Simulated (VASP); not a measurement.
# NiCl (Pm-3m) in VASP: single point with HSE06

Aim: the single point of NiCl with HSE06.

Program: VASP 6.6.1. These are calculated values, not measurements. Logs are shortened: lines on timing, memory, paths and dates and some standing lists are left out, and cuts for length are marked.

### Step 1. The crystal as given

Symmetry: Pm-3m, No. 221, cubic system. The conventional cell has a = 3.399 Å, b = 3.399 Å, c = 3.399 Å, α = 90.00°, β = 90.00°, γ = 90.00°. Ni (site symmetry m-3m) has 8 Cl at 2.94 Å as nearest neighbours. Cl (site symmetry m-3m) has 8 Ni at 2.94 Å as nearest neighbours.

The cell was built by a generator and needn't be a form met in nature.

### Step 2. Single point, HSE06

The input, POSCAR:

```
NiCl
1.0
    3.3990390000      0.0000000000      0.0000000000
    0.0000000000      3.3990390000      0.0000000000
    0.0000000000      0.0000000000      3.3990390000
Ni Cl
1 1
Direct
    0.0000000000      0.0000000000      0.0000000000
    0.5000000000      0.5000000000      0.5000000000
```

The input, INCAR.step1:

```
SYSTEM = NiCl
ALGO = Normal ; EDIFF = 1E-5
ENCUT = 520 ; GGA = PE
ISIF = 2 ; ISMEAR = -1
LASPH = .TRUE. ; LCHARG = .FALSE.
LREAL = .FALSE. ; LWAVE = .TRUE.
NBANDS = 16 ; NELM = 60
PREC = Accurate ; SIGMA = 0.1
```

The input, INCAR.step2:

```
SYSTEM = NiCl
ALGO = Normal ; EDIFF = 1E-7
ENCUT = 520 ; GGA = PE
HFSCREEN = 0.2079 ; ISIF = 2
ISMEAR = -1 ; ISTART = 1
LASPH = .TRUE. ; LCHARG = .FALSE.
LHFCALC = .TRUE. ; LREAL = .FALSE.
LWAVE = .FALSE. ; NBANDS = 16
NELM = 60 ; PREC = Accurate
PRECFOCK = Normal ; SIGMA = 0.1
```

The input, KPOINTS:

```
k-points
0
G
  3 3 3
  0 0 0
```

Potentials or basis: VASP PAW PBE potentials, release 64 (Ni, Cl).

Run with:

```console
$ cat potpaw_PBE.64/Ni/POTCAR potpaw_PBE.64/Cl/POTCAR > POTCAR
$ cp INCAR.step1 INCAR
$ mpirun -np 1 vasp_std > vasp.out
$ cp INCAR.step2 INCAR
$ mpirun -np 1 vasp_std > vasp.out
```

OUTCAR:

```text
SYSTEM = NiCl
   EDIFF = 1E-7
   ENCUT = 520
   GGA = PE
   HFSCREEN = 0.2079
   ISIF = 2
   ISMEAR = -1
   ISTART = 1
   LASPH = .TRUE.
   LHFCALC = .TRUE.
   LREAL = .FALSE.
   NELM = 60
   PREC = Accurate
   PRECFOCK = Normal

 ion  position               nearest neighbor table
   1  0.000  0.000  0.000-
   2  0.500  0.500  0.500-

  LATTYP: Found a simple cubic cell.
 ALAT       =     3.3990390000

  Lattice vectors:

 A1 = (   3.3990390000,   0.0000000000,   0.0000000000)
 A2 = (   0.0000000000,   3.3990390000,   0.0000000000)
 A3 = (   0.0000000000,   0.0000000000,   3.3990390000)

Analysis of symmetry for initial positions (statically):
=====================================================================
 Subroutine PRICEL returns:
 Original cell was already a primitive cell.

 Routine SETGRP: Setting up the symmetry group for a
 simple cubic supercell.

 Subroutine GETGRP returns: Found 48 space group operations
 (whereof 48 operations were pure point group operations)
 out of a pool of 48 trial point group operations.

The static configuration has the point symmetry O_h .

Analysis of symmetry for dynamics (positions and initial velocities):
=====================================================================
 Subroutine PRICEL returns:
 Original cell was already a primitive cell.

 Routine SETGRP: Setting up the symmetry group for a
 simple cubic supercell.

 Subroutine GETGRP returns: Found 48 space group operations
 (whereof 48 operations were pure point group operations)
 out of a pool of 48 trial point group operations.

The dynamic configuration has the point symmetry O_h .

 Subroutine INISYM returns: Found 48 space group operations
 (whereof 48 operations are pure point group operations),
 and found     1 'primitive' translations

----------------------------------------------------------------------------------------

                                     Primitive cell

  volume of cell :      39.2707

  direct lattice vectors                    reciprocal lattice vectors
     3.399039000  0.000000000  0.000000000     0.294200802  0.000000000  0.000000000
     0.000000000  3.399039000  0.000000000     0.000000000  0.294200802  0.000000000
     0.000000000  0.000000000  3.399039000     0.000000000  0.000000000  0.294200802

  length of vectors
     3.399039000  3.399039000  3.399039000     0.294200802  0.294200802  0.294200802

  position of ions in fractional coordinates (direct lattice)
     0.000000000  0.000000000  0.000000000
     0.500000000  0.500000000  0.500000000

  ion indices of the primitive-cell ions
   primitive index   ion index
                 1           1
                 2           2

----------------------------------------------------------------------------------------

 KPOINTS: k-points

Automatic generation of k-mesh.
 Grid dimensions read from file:
 generate k-points for:    3    3    3

 Generating k-lattice:

  Cartesian coordinates                     Fractional coordinates (reciprocal lattice)
     0.098066934  0.000000000  0.000000000     0.333333333  0.000000000  0.000000000
     0.000000000  0.098066934  0.000000000     0.000000000  0.333333333  0.000000000
     0.000000000  0.000000000  0.098066934     0.000000000  0.000000000  0.333333333

  Length of vectors
     0.098066934  0.098066934  0.098066934

  Shift w.r.t. Gamma in fractional coordinates (k-lattice)
     0.000000000  0.000000000  0.000000000

 Subroutine IBZKPT returns following result:
 ===========================================

 Found      4 irreducible k-points:

 Following reciprocal coordinates:
            Coordinates               Weight
  0.000000  0.000000  0.000000      1.000000
  0.333333  0.000000  0.000000      6.000000
  0.333333  0.333333  0.000000     12.000000
  0.333333  0.333333  0.333333      8.000000
   k-points           NKPTS =      4   k-points in BZ     NKDIM =     27   number of bands    NBANDS=     16
   number of dos      NEDOS =    301   number of ions     NIONS =      2
   total plane-waves  NPLWV =  21952
   dimension x,y,z NGX =    28 NGY =   28 NGZ =   28
   dimension x,y,z NGXF=    56 NGYF=   56 NGZF=   56
   ions per type =               1   1
   NGX,Y,Z   is equivalent  to a cutoff of  13.69, 13.69, 13.69 a.u.
   NGXF,Y,Z  is equivalent  to a cutoff of  27.39, 27.39, 27.39 a.u.
 SYSTEM =  NiCl
   PREC   = accura    normal or accurate (medium, high low for compatibility)
   ISTART =      1    job   : 0-new  1-cont  2-samecut
   ICHARG =      0    charge: 1-file 2-atom 10-const
   ISPIN  =      1    spin polarized calculation?
   LNONCOLLINEAR =      F non collinear calculations
   LSORBIT =      F    spin-orbit coupling
   LASPH  =      T    aspherical Exc in radial PAW
   ENCUT  =  520.0 eV  38.22 Ry    6.18 a.u.   6.32  6.32  6.32*2*pi/ulx,y,z
   NELM   =     60;   NELMIN=  2; NELMDL=  0     # of ELM steps
   EDIFF  = 0.1E-06   stopping-criterion for ELM
   LREAL  =      F    real-space projection
   EDIFFG = 0.1E-05   stopping-criterion for IOM
   NSW    =      0    number of steps for IOM
   IBRION =     -1    ionic relax: 0-MD 1-quasi-New 2-CG
   NFREE  =      0    steps in history (QN), initial steepest desc. (CG)
   ISIF   =      2    stress and relaxation
   ISYM   =      3    0-nonsym 1-usesym 2-fastsym
   POTIM  = 0.5000    time-step for ionic-motion
   TEBEG  =    0.0;   TEEND  =   0.0 temperature during run
   PSTRESS=    0.0 pullay stress
   NELECT =      17.0000    total number of electrons
   NUPDOWN=      -1.0000    fix difference up-down
   EMIN   =  10.00;   EMAX   =-10.00  energy-range for DOS
   EFERMI =   0.00;   METHOD = LEGACY
   ISMEAR =    -1;   SIGMA  =   0.10  broadening in eV -4-tet -1-fermi 0-gaus
   EFERMI_NEDOS =   21; number of points for ismear=-14 and -15
   IALGO  =     38    algorithm
   IMIX   =      1    mixing-type and parameters
     AMIX     =   0.40;   BMIX     =  1.00
     AMIX_MAG =   1.60;   BMIX_MAG =  1.00
  volume/ion in A,a.u.               =      19.64       132.51
  Fermi-wavevector in a.u.,A,eV,Ry     =   1.238421  2.340276 20.867074  1.533687
  Thomas-Fermi vector in A             =   2.372947
   LORBIT       =      0    0 simple, 1 ext, 2 COOP (PROOUT), +10 PAW based schemes
   GGA     = PE    functional components
   LHFCALC =     T    Hartree Fock is set to
   PRECFOCK=normal    Normal, Fast or Accurate (Low or Medium for compatibility)
   ENCUT4O =  -1.0   cutoff for four orbital integrals eV
   NKREDX  =     1    reduce k-point grid by
   NKREDY  =     1    reduce k-point grid by
   NKREDZ  =     1    reduce k-point grid by
   AEXX    =    0.2500 exact exchange contribution
   HFSCREEN=    0.2079 screening length (either q_TF or 0.3 A-1)
   HFSCREENC=   0.2079 screening length for correlation (either q_TF or 0.3 A-1)
   ENCUTFOCK=  -1.0 apply spherical cutoff to Coloumb kernel
   IVDW    =     0    specifies the selected vdW correction
   LEPSILON=     F    determine dielectric tensor
   LRPA    =     F    only Hartree local field effects (RPA)
 non-spin polarized calculation
  energy-cutoff  :      520.00
  volume of cell :       39.27
 maximum number of plane-waves:      1060
 NGX is ok and might be reduce to    28
  NGX = 20; NGY = 20; NGZ = 20

 number of electron      17.0000010 magnetization

 Free energy of the ion-electron system (eV)
  ---------------------------------------------------
  ext. energy  EPLUGINS =         0.00000000
  ---------------------------------------------------
  free energy    TOTEN  =        -7.66627734 eV

  energy without entropy =       -7.57722647  energy(sigma->0) =       -7.62175191

 E-fermi :   3.8727     XC(G=0):  -8.1474

 val. band max:        3.8543812112   @ k =   0.0000   0.0000   0.0000
 cond. band min:       4.0049474338   @ k =   0.3333   0.0000   0.0000
 fundamental gap:      0.1505662226
 Fermi energy:         3.8727303601

 k-point     1 :       0.0000    0.0000    0.0000
  band No.  band energies     occupation
      1     -13.9660      2.00000
      2       0.4205      2.00000
      3       0.4362      2.00000
      4       0.4450      2.00000
      5       1.2383      2.00000
      6       1.4417      2.00000
      7       1.9068      2.00000
      8       2.5215      2.00000
      9       3.7483      1.55248
     10       3.8544      1.09149
     11      12.3208      0.00000
     12      12.3382      0.00000
     13      16.8225      0.00000
     14      16.8598      0.00000
     15      16.8892      0.00000
     16      20.0366      0.00000

 k-point     2 :       0.3333    0.0000    0.0000
  band No.  band energies     occupation
      1     -13.5985      2.00000
      2      -2.4424      2.00000
      3       0.3026      2.00000
      4       0.3630      2.00000
      5       1.3789      2.00000
      6       2.0541      2.00000
      7       2.2007      2.00000
      8       2.9122      1.99987
      9       4.0049      0.42091
     10       6.5997      0.00000
     11      10.7718      0.00000
     12      12.8900      0.00000
     13      13.9835      0.00000
     14      14.0115      0.00000
     15      18.6324      0.00000
     16      19.0329      0.00000

 k-point     3 :       0.3333    0.3333    0.0000
  band No.  band energies     occupation
      1     -13.2911      2.00000
      2      -1.9024      2.00000
      3      -1.4479      2.00000
      4       0.7011      2.00000
      5       1.4945      2.00000
      6       1.9478      2.00000
      7       2.2472      2.00000
      8       2.4581      2.00000
      9       3.7029      1.69057
     10       6.9894      0.00000
     11      10.5422      0.00000
     12      12.6321      0.00000
     13      14.9006      0.00000
     14      15.0001      0.00000
     15      17.3372      0.00000
     16      19.6485      0.00000

 k-point     4 :       0.3333    0.3333    0.3333
  band No.  band energies     occupation
      1     -13.0043      2.00000
      2      -1.3701      2.00000
      3      -1.3204      2.00000
      4      -1.2112      2.00000
      5       1.9046      2.00000
      6       2.0842      2.00000
      7       2.2383      2.00000
      8       2.6381      1.99999
      9       4.0964      0.19308
     10       7.2221      0.00000
     11       9.6371      0.00000
     12       9.6915      0.00000
     13      13.8761      0.00000
     14      17.7060      0.00000
     15      17.7522      0.00000
     16      17.8587      0.00000

------------------------ aborting loop because EDIFF is reached ----------------------------------------

  FORCE on cell =-STRESS in cart. coord.  units (eV):
  Direction    XX          YY          ZZ          XY          YZ          ZX
  --------------------------------------------------------------------------------------
  -------------------------------------------------------------------------------------
  Total       -1.9316926     -1.9316926     -1.9316926     -0.0000000      0.0000000     -0.0000000
  in kB      -78.8097868    -78.8097868    -78.8097868     -0.0000000      0.0000000     -0.0000000
  external PRESSURE =     -78.8097868 kB  Pullay stress =       0.0000000 kB

 VOLUME and BASIS-vectors are now :
 -----------------------------------------------------------------------------
  energy-cutoff  :      520.00
  volume of cell :       39.27
      direct lattice vectors                 reciprocal lattice vectors
     3.399039000  0.000000000  0.000000000     0.294200802  0.000000000  0.000000000
     0.000000000  3.399039000  0.000000000     0.000000000  0.294200802  0.000000000
     0.000000000  0.000000000  3.399039000     0.000000000  0.000000000  0.294200802

 POSITION                                       TOTAL-FORCE (eV/Angst)
 -----------------------------------------------------------------------------------
      0.00000      0.00000      0.00000         0.000000      0.000000      0.000000
      1.69952      1.69952      1.69952         0.000000      0.000000      0.000000
 -----------------------------------------------------------------------------------
    total drift:                                0.000000     -0.000002      0.000003

  FREE ENERGIE OF THE ION-ELECTRON SYSTEM (eV)
  ---------------------------------------------------
  free  energy   TOTEN  =        -7.6662773422 eV

  energy  without entropy=       -7.5772264735  energy(sigma->0) =       -7.62175191
```

It took 4.4 min on 1 thread of Intel Xeon Platinum 8375C at 2.90GHz (Ice Lake), shared host; peak memory 0.25 GiB.

What came out:

```yaml
Free_energy: -7.6663 eV
Pressure: -7.9 GPa
Band_gap_on_the_k_mesh: none (metal or under the smearing width)
```

Caveat: the k mesh is coarse (spacing up to 0.62 Å⁻¹), so the values aren't converged, least of all with exact exchange; the PAW data sets were made with another functional, which shifts forces and pressure a little; an odd number of electrons without spin polarisation forces a metal; a magnetic or distorted state may lie lower; the run has no spin polarisation.
